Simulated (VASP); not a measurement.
All values below come from PBE GGA, VASP's PBE PAW potentials (set 64) (plane waves; VASP).

VASP ran on this input.

### INCAR
```
SYSTEM = Sn
PREC = Accurate
ENCUT = 480
EDIFF = 1E-7
NELM = 100
ALGO = Normal
LREAL = .FALSE.
LASPH = .TRUE.
ISMEAR = 1
SIGMA = 0.1
GGA = PE
LMAXMIX = 4
LWAVE = .FALSE.
LCHARG = .FALSE.
ISIF = 2
```

KPOINTS:
```
Automatic mesh
0
Gamma
10 10 10
0 0 0
```

**POSCAR**
```
Sn
1
   -0.0000000000     3.3262222738     3.3262222738
    3.3262222738     0.0000000000     3.3262222738
    3.3262222738     3.3262222738     0.0000000000
Sn
2
Direct
  0.0000000000   0.0000000000   0.0000000000
  0.2575160341   0.2424839659   0.2424839659
```

POTCAR, in this order: Sn_d (PBE.64 set). Program: vasp_std.

Unless said otherwise, spin-orbit coupling is left out, though it shifts the bands of the heavy elements here.

Q: Predict the energy per atom (σ→0), largest force, band gap (on the k-mesh).

A: 
| Quantity | Value |
|---|---|
| energy per atom (σ→0) | -3.842 eV/atom |
| band gap (on the k-mesh) | none (metal, semimetal or under 0.01 eV) |
| largest force | 0.01193 Ry/bohr |

### OSZICAR
```
...
DAV:   6    -0.769609453669E+01    0.31055E-01   -0.27536E-02  7274   0.235E+00    0.170E+00
DAV:   7    -0.768111073182E+01    0.14984E-01   -0.43773E-02  6472   0.245E+00    0.164E-01
DAV:   8    -0.768273690206E+01   -0.16262E-02   -0.50890E-03  6626   0.933E-01    0.582E-02
DAV:   9    -0.768317222169E+01   -0.43532E-03   -0.61368E-04  7654   0.159E-01    0.164E-02
DAV:  10    -0.768319095097E+01   -0.18729E-04   -0.45025E-05  7064   0.657E-02    0.559E-03
DAV:  11    -0.768319588836E+01   -0.49374E-05   -0.80412E-06  6426   0.199E-02    0.126E-03
DAV:  12    -0.768319598632E+01   -0.97967E-07   -0.17997E-07  5656   0.446E-03
   1 F= -.76831960E+01 E0= -.76831523E+01  d E =-.131073E-03
```

The compound is Sn in the diamond structure, grey tin, stable below 13 °C. This cell was strained or had an atom moved on purpose.
